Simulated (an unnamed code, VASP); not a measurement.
# Cross-check of GeF (F-GeGe-F chair, 1 layer) between VASP and the unnamed code, part 2 of 2

One calculation is typed for both programs; each brings its own data sets. How far apart do they land? Of the first pair: The structure shown is the start of the unnamed-code relaxation below; VASP solves that cell, so the two are compared at the walk's first step.

VASP 6.6.1 and the unnamed code.

So far: The structure; the unnamed code: relaxation, PBE; VASP: single point, PBE, start cell, pair 1.

### Step 3. VASP: single point, PBE, start cell, pair 1 (continued)

Level of this step: PBE; plane waves and PAW (F, Ge_d) (VASP).

Numbers of over 12 decimals in the logs are rounded to 6 here.

OUTCAR, selected parts (step 3):

```text
ion  position               nearest neighbor table
   1  0.667  0.333  0.388-   3 1.77
   2  0.333  0.667  0.612-   4 1.77
   3  0.667  0.333  0.479-   1 1.77   4 2.42   4 2.42   4 2.42
   4  0.333  0.667  0.521-   2 1.77   3 2.42   3 2.42   3 2.42

  LATTYP: Found a hexagonal cell.
 ALAT       =     3.9600000000
 C/A-ratio  =     4.8838383838

 Subroutine GETGRP returns: Found 12 space group operations
 (whereof 12 operations were pure point group operations)

The static configuration has the point symmetry D_3d.

 Found     19 irreducible k-points:

   k-points           NKPTS =     19   k-points in BZ     NKDIM =     19   number of bands    NBANDS=     27

   dimension x,y,z NGX =    30 NGY =   30 NGZ =  144
   dimension x,y,z NGXF=    60 NGYF=   60 NGZF=  288

   ENCUT  =  520.0 eV  38.22 Ry    6.18 a.u.   7.36  7.36 35.96*2*pi/ulx,y,z

   NELECT =      42.0000    total number of electrons

 k-points in reciprocal lattice and weights: Automatic mesh
   0.00000000  0.00000000  0.00000000       0.007
   0.08333333 -0.00000000  0.00000000       0.042
   0.16666667 -0.00000000  0.00000000       0.042
   0.25000000 -0.00000000  0.00000000       0.042
   0.33333333 -0.00000000  0.00000000       0.042
   0.41666667 -0.00000000  0.00000000       0.042
   0.50000000 -0.00000000  0.00000000       0.021
   0.08333333  0.08333333  0.00000000       0.042
   0.16666667  0.08333333  0.00000000       0.083
[...]
0.33333333  0.25000000  0.00000000       0.083
   0.33333333  0.33333333  0.00000000       0.014

 dipolmoment           0.000000      0.000000      0.000000 electrons x Angstroem

 average (electrostatic) potential at core
       1 -84.0700       2 -84.0700       3 -83.7087       4 -83.7087

 E-fermi :  -3.8925

 k-point     1 :       0.0000    0.0000    0.0000
  band No.  band energies     occupation
    ...
     17      -8.6940      2.00000
     18      -8.5251      2.00000
     19      -8.5251      2.00000
     20      -4.2818      1.99917
     21      -4.2818      1.99917
     22      -3.5146      0.00104
     23      -2.9900      0.00000
     24      -0.1866      0.00000
     25      -0.1866      0.00000
     26       1.2026      0.00000
    ...

 k-point     2 :       0.0833   -0.0000    0.0000
  band No.  band energies     occupation
    ...
     17      -8.7108      2.00000
     18      -8.5314      2.00000
     19      -8.5271      2.00000
     20      -5.1626      2.00000
     21      -4.4375      1.99996
     22      -3.4117      0.00013
     23      -2.2244      0.00000
     24      -0.2181      0.00000
     25       0.1218      0.00000
     26       1.3388      0.00000
    ...

 k-point     3 :       0.1667   -0.0000    0.0000
  band No.  band energies     occupation
    ...
     17      -8.7559      2.00000
     18      -8.5483      2.00000
     19      -8.5339      2.00000
     20      -6.3259      2.00000
     21      -4.7861      2.00000
     22      -3.1736      0.00000
     23      -1.7772      0.00000
     24       0.3600      0.00000
     25       0.9107      0.00000
     26       1.6680      0.00000
    ...

  Total        3.1556348      3.1556356     -1.1204206      0.0000000     -0.0000000      0.0000000
  in kB       19.2495154     19.2495199     -6.8346161      0.0000000     -0.0000000      0.0000000
  external PRESSURE =      10.5548064 kB  Pullay stress =       0.0000000 kB

  energy-cutoff  :      520.00
  volume of cell :      262.65
      direct lattice vectors                 reciprocal lattice vectors
     3.960000000  0.000000000  0.000000000     0.252525253  0.145795505  0.000000000
    -1.980000000  3.429461000  0.000000000     0.000000000  0.291591011  0.000000000
     0.000000000  0.000000000 19.340000000     0.000000000  0.000000000  0.051706308

 POSITION                                       TOTAL-FORCE (eV/Angst)
 -----------------------------------------------------------------------------------
      1.98000      1.14315      7.50000        -0.000000     -0.000000      0.158963
     -0.00000      2.28631     11.84000         0.000000      0.000000     -0.158963
      1.98000      1.14315      9.27000         0.000000      0.000000      0.400286
     -0.00000      2.28631     10.07000         0.000000      0.000000     -0.400286
 -----------------------------------------------------------------------------------
    total drift:                                0.000000     -0.000000      0.000000

  FREE ENERGIE OF THE ION-ELECTRON SYSTEM (eV)
  ---------------------------------------------------
  free  energy   TOTEN  =       -17.7934629674 eV

  energy  without entropy=      -17.7934507442  energy(sigma->0) =      -17.79345686

 vacuum level on the upper side and lower side of the slab         2.565         2.565

 total charge
# of ion       s       p       d       tot
------------------------------------------
    1        1.748   4.306   0.000   6.054
    2        1.748   4.306   0.000   6.054
    3        1.111   1.248  10.119  12.479
    4        1.111   1.248  10.119  12.479
--------------------------------------------------
tot          5.718  11.109  20.239  37.066

[... 3 further parts left out ...]
```

### Step 4. Comparison

Known differences besides the potentials themselves: the cutoff is 420 eV in the unnamed code and 520 eV in VASP. Total energies have different zeros and are not compared.

Forces (eV/Å; atoms numbered as in POSCAR):

```tsv
atom	unnamed code x, y, z	VASP x, y, z
F1	0.000, 0.000, 0.252	0.000, 0.000, 0.159
F2	0.000, 0.000, -0.252	0.000, 0.000, -0.159
Ge3	0.000, 0.000, 0.302	0.000, 0.000, 0.400
Ge4	0.000, 0.000, -0.302	0.000, 0.000, -0.400
```

The forces differ by 55 meV/Å r.m.s., which is 31.5 % of the r.m.s. force of 0.176 eV/Å (both taken over all components). Where the cell holds vacuum, a pressure given here is an average over it and none of the material.

### Step 5. The unnamed code: relaxation, PBE

This run makes the geometry at which the two programs are then compared.

The structure compared here is the end of the unnamed-code relaxation.

This is the run of step 2 again, met here at its other cell.

### Step 6. VASP: single point, PBE, cell relaxed in part, pair 2

The same cell, functional, mesh and smearing now go to VASP, with its own data sets.

File INCAR:

```
SYSTEM = GeF
PREC = Accurate
ENCUT = 600
EDIFF = 1E-06
NELM = 120
ISMEAR = -1
SIGMA = 0.05
LREAL = .FALSE.
ALGO = Normal
GGA = PE
NBANDS = 27
LORBIT = 11
LWAVE = .FALSE.
LCHARG = .FALSE.
ISIF = 2
LDIPOL = .TRUE.
IDIPOL = 3
DIPOL = 0.5 0.5 0.5
LVHAR = .TRUE.
LASPH = .TRUE.
GGA_COMPAT = .FALSE.
NELMDL = -8
```

File POSCAR:

```
GeF
1.0
    4.2809049870      0.0000000000      0.0000000000
   -2.1404524935      3.7073724699      0.0000000000
    0.0000000000      0.0000000000     19.3400000000
F Ge
2 2
Direct
    0.6666666667      0.3333333333      0.3932753919
    0.3333333333      0.6666666667      0.6067245789
    0.6666666667      0.3333333333      0.4848652240
    0.3333333333      0.6666666667      0.5151348052
```

File KPOINTS:

```
Automatic mesh
0
Gamma
12 12 1
0 0 0
```

PAW data sets: F and Ge_d (PBE family, release 64).

On the command line:

```bash
$ mpirun -np 1 vasp_std
```

The program printed:

```text
[... set-up lines as in an earlier step ...]
 entering main loop
       N       E                     dE             d eps       ncg     rms          rms(c)
DAV:   1     0.411473687613E+03    0.41147E+03   -0.21777E+04  1197   0.201E+03
DAV:   2     0.562550931863E+02   -0.35522E+03   -0.34574E+03  1251   0.463E+02
DAV:   3    -0.164731315795E+02   -0.72728E+02   -0.72176E+02  1342   0.191E+02
DAV:   4    -0.197021846172E+02   -0.32291E+01   -0.32207E+01  1239   0.495E+01
[...]
DAV:  19    -0.180947322402E+02   -0.11542E-04   -0.10046E-05  1273   0.752E-02    0.192E-03
DAV:  20    -0.180947285306E+02    0.37096E-05   -0.28229E-06  1213   0.119E-02    0.112E-03
DAV:  21    -0.180947284066E+02    0.12395E-06   -0.35356E-07   826   0.125E-02
   1 F= -.18094728E+02 E0= -.18093808E+02  d E =-.184101E-02
```

From OUTCAR (step 6):

```text
  Total       -0.0412609     -0.0412609      0.1887229     -0.0000000      0.0000000     -0.0000000
  in kB       -0.2153726     -0.2153726      0.9850922     -0.0000000      0.0000000     -0.0000000
  external PRESSURE =       0.1847823 kB  Pullay stress =       0.0000000 kB

 POSITION                                       TOTAL-FORCE (eV/Angst)
 -----------------------------------------------------------------------------------
      2.14045      1.23579      7.60595        -0.000000      0.000000     -0.085431
     -0.00000      2.47158     11.73405         0.000000     -0.000000      0.085431
      2.14045      1.23579      9.37729         0.000000     -0.000000      0.085068
     -0.00000      2.47158      9.96271        -0.000000     -0.000000     -0.085068
 -----------------------------------------------------------------------------------
    total drift:                               -0.000000     -0.000000      0.000500

  FREE ENERGIE OF THE ION-ELECTRON SYSTEM (eV)
  ---------------------------------------------------
  free  energy   TOTEN  =       -18.0947284066 eV

  energy  without entropy=      -18.0928873952  energy(sigma->0) =      -18.09380790

[... 1 part as in an earlier step ...]

[... 2 further parts left out ...]
[key lines of the parts left out:]
E-fermi :  -4.8296
```

### Step 7. Differences

What differs besides the data sets and the points named for the pairs above, as far as they apply: the cutoff is 420 eV in the unnamed code and 600 eV in VASP; the unnamed code's pressure holds a Pulay correction, VASP's none. Total energies have different zeros and are not compared.

Both answers:

```tsv
quantity	unnamed code	VASP	difference
pressure (GPa)	0.02	0.02	0.00
work function, lower of the two faces (eV)	7.02	7.06	-0.03
work function, higher of the two faces (eV)	7.02	7.06	-0.03
```

Forces (eV/Å; atoms numbered as in POSCAR):

```tsv
atom	unnamed code x, y, z	VASP x, y, z
F1	0.000, 0.000, 0.000	0.000, 0.000, -0.085
F2	0.000, 0.000, 0.000	0.000, 0.000, 0.085
Ge3	0.000, 0.000, -0.001	0.000, 0.000, 0.085
Ge4	0.000, 0.000, 0.001	0.000, 0.000, -0.085
```

The forces differ by 50 meV/Å r.m.s., where the r.m.s. force is 0.001 eV/Å in the unnamed code and 0.049 eV/Å in VASP: the atoms lie near their places of rest in the unnamed code, so a percentage would say little (all taken over all components). Where the cell holds vacuum, a pressure given here is an average over it and none of the material.

### Step 8. Outcome

* r.m.s. force difference (single point, PBE, start cell, pair 1): 55 meV/Å
* r.m.s. force difference (single point, PBE, cell relaxed in part, pair 2): 50 meV/Å

In words: The r.m.s. force difference is 55 meV/Å (single point, PBE, start cell, pair 1), beyond the 12 meV/Å picked in this series as the mark of a large difference. What causes the difference of the single point, PBE, start cell, pair 1 pair stays open here. What causes the difference of the single point, PBE, cell relaxed in part, pair 2 pair stays open here. Such differences can come from data sets, numerical settings and the points named under the comparisons, not from the functional's error against experiment.

[Lines on the potential files, build, host, timing and source positions are cut from VASP's logs without a mark.]

[Logs are printed without paths, hosts, clocks, repeated set-up lines and the standing remarks that a program may print on its own settings, such as how far it seeks lower states.]

[Hosts, paths, dates, database ids (printed as entryN), source tags and the programs' standing remarks are cut or masked in the printed files.]

[VASP runs that did not converge can be left out without a line of their own.]
